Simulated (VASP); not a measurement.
VASP runs on CsBr (CsCl type) share one base input (PBE GGA, plane waves, VASP's PBE PAW potentials (set 64)) and change the settings named in each case.

### KPOINTS
```
Regular mesh
0
Gamma
  6 6 6
0 0 0
```

INCAR:
```
! general
SYSTEM   =  CsBr
PREC     =  Accurate
ENCUT    =  400   ! plane-wave cut-off (eV)
LREAL    =  .FALSE.
LASPH    =  .TRUE.   ! aspherical one-centre terms

! electronic loop
EDIFF    =  1E-6   ! SCF stop (eV)
NELM     =  100   ! most electronic steps
ALGO     =  Normal   ! blocked Davidson
LMAXMIX  =  4

! smearing
ISMEAR   =  0   ! Gaussian
SIGMA    =  0.05   ! width (eV)

! functional
GGA      =  PE   ! PBE

! ions
ISIF     =  2

! output
LWAVE    =  .FALSE.
LCHARG   =  .FALSE.
```

**POSCAR**
```
CsBr
4.37580
  1.0000000000   0.0000000000   0.0000000000
  0.0000000000   1.0000000000   0.0000000000
  0.0000000000   0.0000000000   1.0000000000
Cs Br
1 1
Cartesian
  0.0000000000   0.0000000000   0.0000000000
  0.5000000000   0.5000000000   0.5000000000
```

POTCAR, in this order: Cs_sv Br (PBE.64 set). Program: vasp_std.

| change | E(σ→0) (eV/atom) | pressure (GPa) | −TS (eV) |
|---|---|---|---|
| base run | -3.0117 | 0.13 | 0.0000 |
| ISMEAR = 2 | -3.0117 | 0.13 | 0.0000 |
| ISMEAR = -1, SIGMA = 0.01 | -3.0117 | 0.13 | 0.0000 |
| ISMEAR = 2, SIGMA = 0.2 | -3.0110 | 0.11 | 0.0093 |
| ISMEAR = -1, SIGMA = 0.1 | -3.0117 | 0.13 | 0.0000 |
| ISMEAR = 1, SIGMA = 0.2 | -3.0107 | 0.11 | 0.0155 |
| ISMEAR = 1, SIGMA = 0.02 | -3.0117 | 0.13 | 0.0000 |
| ISMEAR = -5, SIGMA removed | -3.0117 | 0.13 | 0.0000 |
| ISMEAR = -4, SIGMA removed | -3.0117 | 0.13 | 0.0000 |

The compound is CsBr in the CsCl type structure. The cell was not relaxed at this level. CsBr is a wide-gap insulator, so its electronic entropy should vanish: the nonzero −TS with Methfessel-Paxton smearing (ISMEAR = 1 or 2) at SIGMA = 0.2, and the shifts in energy and pressure that come with it, are artefacts of the smearing.
